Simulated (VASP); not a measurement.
Calculation: PBE GGA, VASP's PBE PAW potentials (set 64) (plane waves; VASP 6.6.1).

VASP input:

**INCAR**
```
# general
SYSTEM  = PdIn
PREC    = Accurate
ENCUT   = 500
LREAL   = .FALSE.
LASPH   = .TRUE.   # aspherical one-centre terms

# electronic loop
EDIFF   = 1E-6
NELM    = 100
ALGO    = Normal
LMAXMIX = 4   # l cut-off of mixed one-centre charges

# smearing
ISMEAR  = 1
SIGMA   = 0.1   # width (eV)

# functional
GGA     = PE   # PBE

# ions
IBRION  = 2   # conjugate gradients
NSW     = 40   # most ionic steps
ISIF    = 3
EDIFFG  = -0.02   # ionic stop
PSTRESS = 100

# output
LWAVE   = .FALSE.
LCHARG  = .FALSE.
```

File POSCAR:
```
PdIn
1
    3.2266341666    -0.0000000000     0.0000000000
    0.0000000000     3.2266341666     0.0000000000
   -0.0000000000    -0.0000000000     3.2266341666
In Pd
1 1
Direct
  0.5000000000   0.5000000000   0.5000000000
  0.0000000000   0.0000000000   0.0000000000
```

**KPOINTS**
```
Automatic mesh
0
Gamma
11 11 11
0 0 0
```

POTCAR, in this order: In_d Pd (PBE.64 set). Program: vasp_std.

Unless said otherwise, spin-orbit coupling is left out, though it shifts the bands of the heavy elements here.

**Question.** What does the run give for the energy per atom (σ→0) and band gap (on the k-mesh)?

**Answer.** 
- energy per atom (σ→0): -4.338 eV/atom
- band gap (on the k-mesh): none (metal, semimetal or under 0.01 eV)

File OSZICAR:
```
...
DAV:   6    -0.872320842935E+01    0.17996E+00   -0.42841E-01  2037   0.102E+01    0.345E+00
DAV:   7    -0.868465821364E+01    0.38550E-01   -0.73936E-02  2257   0.566E+00    0.146E+00
DAV:   8    -0.867793171003E+01    0.67265E-02   -0.18390E-02  1960   0.142E+00    0.404E-01
DAV:   9    -0.867718921731E+01    0.74249E-03   -0.19463E-03  2177   0.802E-01    0.520E-02
DAV:  10    -0.867719385792E+01   -0.46406E-05   -0.48994E-05  2307   0.121E-01    0.233E-02
DAV:  11    -0.867719518383E+01   -0.13259E-05   -0.44785E-06  2030   0.238E-02    0.335E-03
DAV:  12    -0.867719556491E+01   -0.38108E-06   -0.35421E-07  1134   0.658E-03
   1 F= -.65804844E+01 E0= -.65800523E+01  d E =-.658048E+01
```

The compound is PdIn in the CsCl type structure. It was relaxed first under an external pressure of 10 GPa. With PSTRESS set, F and E0 in the last line of OSZICAR include the pressure–volume term; the energy per atom above leaves it out. The electron count is odd and the run is not spin-polarised, which forces a metal.
